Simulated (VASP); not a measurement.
Method: PBEsol GGA, VASP's PBE PAW potentials (set 64) (plane waves; VASP). For the first row: Run with 400 eV cut-off, 7×7×7 Γ-centred mesh, tetrahedra with Blöchl corrections, potentials Sn_d Sb.

```tsv
system	energy (eV/atom)
Sn₃Sb (space group Pm-3m)	-4.2784
Sn (beta)	-4.2599
Sb (a7)	-4.5604
```

The Sn₃Sb cell is a hypothetical ordered structure held cubic by symmetry; it is unstable, with imaginary phonon modes at Γ. The references are the elements' solids at the same level; no temperature or zero-point terms are added.    Spin-orbit coupling is left out.

Problem. What is the formation energy per atom of Sn3Sb?

Solution. The references average (3×(-4.2599) + 1×(-4.5604))/4 = -4.3350 eV, so the formation energy is -4.2784 − (-4.3350) = 0.057 eV/atom.
